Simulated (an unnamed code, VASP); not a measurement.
# WS2 in two plane-wave programs, part 2 of 2

Aim: how closely do two programs agree when they are given the same cell, functional and k mesh? The cell is taken from a series of runs on this material, whose earlier steps may have relaxed, scaled, displaced or heated it; both programs get it as it stands. Other levels of theory on this material are compared in a session of their own.

VASP 6.6.1 and the unnamed code.

So far: Starting point; the unnamed code: single point, PBE, spin-orbit coupling; VASP: single point, PBE, spin-orbit coupling.

## 3. VASP: single point, PBE, spin-orbit coupling (continued)

Level of this step: PBE, spin-orbit coupling, no spin polarisation; plane waves and PAW (W, S) (VASP).

Numbers of over 12 decimals in the logs are rounded to 6 here.

From OUTCAR (step 3):

```text
ion  position               nearest neighbor table
   1  0.333  0.667  0.422-   3 2.41   3 2.41   3 2.41   4 2.41   4 2.41   4 2.41
   2  0.000  0.000  0.578-   6 2.41   6 2.41   6 2.41   5 2.41   5 2.41   5 2.41
   3  0.667  0.333  0.459-   1 2.41   1 2.41   1 2.41
   4  0.667  0.333  0.386-   1 2.41   1 2.41   1 2.41
   5  0.667  0.333  0.614-   2 2.41   2 2.41   2 2.41
   6  0.667  0.333  0.541-   2 2.41   2 2.41   2 2.41

  LATTYP: Found a hexagonal cell.
 ALAT       =     3.1572592609
 C/A-ratio  =    13.5560612744

 Subroutine GETGRP returns: Found 12 space group operations
 (whereof  6 operations were pure point group operations)

The static configuration has the point symmetry C_3v.
 The point group associated with its full space group is D_3d.

 Found     12 irreducible k-points:

   k-points           NKPTS =     12   k-points in BZ     NKDIM =     12   number of bands    NBANDS=     48

   dimension x,y,z NGX =    24 NGY =   24 NGZ =  320
   dimension x,y,z NGXF=    48 NGYF=   48 NGZF=  640

   ENCUT  =  520.0 eV  38.22 Ry    6.18 a.u.   5.87  5.87 79.58*2*pi/ulx,y,z

   NELECT =      36.0000    total number of electrons

 k-points in reciprocal lattice and weights: Automatic mesh
   0.00000000  0.00000000  0.00000000       0.012
   0.11111111  0.00000000  0.00000000       0.074
   0.22222222  0.00000000  0.00000000       0.074
   0.33333333  0.00000000  0.00000000       0.074
   0.44444444  0.00000000  0.00000000       0.074
   0.11111111  0.11111111  0.00000000       0.074
   0.22222222  0.11111111  0.00000000       0.148
   0.33333333  0.11111111  0.00000000       0.148
   0.44444444  0.11111111  0.00000000       0.074
   0.22222222  0.22222222  0.00000000       0.074
   0.33333333  0.22222222  0.00000000       0.148
   0.33333333  0.33333333  0.00000000       0.025

 dipolmoment           0.000000      0.000000      0.000000 electrons x Angstroem

 average (electrostatic) potential at core
       1 -48.0326       2 -48.0326       3 -93.8402       4 -93.8402       5 -93.8402
       6 -93.8402

 E-fermi :  -1.3354

 k-point     1 :       0.0000    0.0000    0.0000
  band No.  band energies     occupation
    ...
     32      -3.8171      1.00000
     33      -2.6809      1.00000
     34      -2.6809      1.00000
     35      -2.1713      1.00000
     36      -2.1713      1.00000
     37       0.4716      0.00000
     38       0.4716      0.00000
     39       0.4896      0.00000
     40       0.4896      0.00000
     41       0.5018      0.00000
    ...

 k-point     2 :       0.1111    0.0000    0.0000
  band No.  band energies     occupation
    ...
     32      -3.5845      1.00000
     33      -2.7481      1.00000
     34      -2.7481      1.00000
     35      -2.3509      1.00000
     36      -2.3509      1.00000
     37       0.0965      0.00000
     38       0.0965      0.00000
     39       0.2370      0.00000
     40       0.2370      0.00000
     41       0.4493      0.00000
    ...

 k-point     3 :       0.2222    0.0000    0.0000
  band No.  band energies     occupation
    ...
     32      -3.7745      1.00000
     33      -3.1680      1.00000
     34      -3.1680      1.00000
     35      -2.9981      1.00000
     36      -2.9981      1.00000
     37      -0.3324      0.00000
     38      -0.3324      0.00000
     39      -0.0176      0.00000
     40      -0.0176      0.00000
     41       0.2454      0.00000
    ...

  Total        1.6742813      1.6742813      1.0300956      0.0000000      0.0000000      0.0000000
  in kB        7.2601252      7.2601252      4.4667661      0.0000000      0.0000000      0.0000000
  external PRESSURE =       6.3290055 kB  Pullay stress =       0.0000000 kB

  energy-cutoff  :      520.00
  volume of cell :      369.48
      direct lattice vectors                 reciprocal lattice vectors
     3.157259261  0.000000000  0.000000000     0.316730404  0.182864384  0.000000000
    -1.578629630  2.734266726  0.000000000     0.000000000  0.365728768  0.000000000
     0.000000000  0.000000000 42.800000000     0.000000000  0.000000000  0.023364486

 POSITION                                       TOTAL-FORCE (eV/Angst)
 -----------------------------------------------------------------------------------
      0.00000      1.82284     18.08144         0.000000      0.000000     -0.060454
     -0.00000      0.00000     24.71856        -0.000000     -0.000000      0.060454
      1.57863      0.91142     19.65632        -0.000000      0.000000     -0.057409
      1.57863      0.91142     16.50468         0.000000     -0.000000     -0.049500
      1.57863      0.91142     26.29532        -0.000000      0.000000      0.049500
      1.57863      0.91142     23.14368         0.000000      0.000000      0.057409
 -----------------------------------------------------------------------------------
    total drift:                               -0.000000     -0.000000      0.000000

  FREE ENERGIE OF THE ION-ELECTRON SYSTEM (eV)
  ---------------------------------------------------
  free  energy   TOTEN  =       -47.7105101305 eV

  energy  without entropy=      -47.7105101305  energy(sigma->0) =      -47.71051013

 vacuum level on the upper side and lower side of the slab         3.291         3.291

 Spin-Orbit-Coupling matrix elements
 Ion:    1  E_soc:     -0.3188504
 Ion:    2  E_soc:     -0.3188504
 Ion:    3  E_soc:     -0.0030480
 Ion:    4  E_soc:     -0.0030551
 Ion:    5  E_soc:     -0.0030551
 Ion:    6  E_soc:     -0.0030480

 total charge
# of ion       s       p       d       tot
------------------------------------------
    1        0.566   0.722   4.244   5.532
    2        0.566   0.722   4.244   5.532
    3        1.361   2.363   0.000   3.724
    4        1.359   2.362   0.000   3.721
    5        1.359   2.362   0.000   3.721
    6        1.361   2.363   0.000   3.724
--------------------------------------------------
tot          6.572  10.895   8.487  25.954

 magnetization (x)
# of ion       s       p       d       tot
------------------------------------------
    1        0.000   0.000  -0.000  -0.000
    2       -0.000   0.000   0.000   0.000
    3        0.000   0.000   0.000   0.000
    4        0.000  -0.000   0.000  -0.000
    5        0.000   0.000   0.000   0.000
    6        0.000   0.000   0.000   0.000
--------------------------------------------------
tot          0.000  -0.000   0.000  -0.000

 magnetization (y)
# of ion       s       p       d       tot
------------------------------------------
    1        0.000   0.000   0.000   0.000
    2        0.000   0.000   0.000   0.000
    3       -0.000  -0.000   0.000  -0.000
    4        0.000   0.000   0.000   0.000
    5        0.000  -0.000   0.000  -0.000
    6       -0.000   0.000   0.000   0.000
--------------------------------------------------
tot         -0.000   0.000   0.000  -0.000

 magnetization (z)
# of ion       s       p       d       tot
------------------------------------------
    1        0.000  -0.000  -0.000  -0.000
    2        0.000  -0.000   0.000  -0.000
    3       -0.000   0.000   0.000  -0.000
    4        0.000   0.000   0.000   0.000
    5        0.000   0.000   0.000   0.000
    6       -0.000   0.000   0.000  -0.000
--------------------------------------------------
tot          0.000  -0.000   0.000  -0.000

[... 3 further parts left out ...]
```

## 4. Differences

Known differences besides the potentials themselves: spin-orbit coupling enters by fully relativistic files in the unnamed code and inside the spheres in VASP; fixed occupations in the unnamed code, narrow Gaussian smearing in VASP; the unnamed code cuts the interaction across the vacuum, VASP repeats the sheet with a dipole correction (LDIPOL); the data sets hold 52 valence electrons in the unnamed code (on its PAW fully relativistic soft_1 files) and 36 in VASP; the cutoff is 420 eV in the unnamed code and 520 eV in VASP. Total energies have different zeros and are not compared.

The two programs side by side:

```csv
quantity,unnamed code,VASP,difference
gap on the k mesh (eV),1.647,1.647,0.000
```

A gap on the mesh is an upper bound, since the band edges may lie between its points. Where the cell holds vacuum, a pressure given here is an average over it and none of the material.

## 5. Summary of results

| Property | Result |
| --- | --- |
| difference in gap on the k mesh (single point, PBE, spin-orbit coupling) | 1.4e-4 eV |

**Reading.** The difference in gap on the k mesh is 1.4e-4 eV (single point, PBE, spin-orbit coupling), within the 0.08 eV picked in this series as the mark of a large difference. The data sets hold unlike numbers of valence electrons (52 in the unnamed code and 36 in VASP), so part of the differences may come from the potentials. 6 further pairs of this series are not shown here. How closely two codes agree says nothing of how well the functional describes the real material.

Run times and hardware (PBE, spin-orbit, WS2, 6 atoms, k-mesh 9×9×1), on shared hosts:

| program | run | cutoff | hardware | wall time |
| --- | --- | --- | --- | --- |
| VASP | SCF | 520 eV | 2 MPI ranks of AMD EPYC 7R13 (Zen 3) | not given |
| unnamed code | SCF and bands | 420 eV | 1 × NVIDIA H100 80GB HBM3 (shared by up to 6 runs) with 3 threads of AMD EPYC 7R13 (Zen 3) | 9.7 s |

[Lines on the potential files, build, host, timing and source positions are cut from VASP's logs without a mark.]

[Logs are printed without paths, hosts, clocks, repeated set-up lines and the standing remarks that a program may print on its own settings, such as how far it seeks lower states.]

[Hosts, paths, dates, database ids (printed as entryN), source tags and the programs' standing remarks are cut or masked in the printed files.]

[VASP runs that did not converge can be left out without a line of their own.]
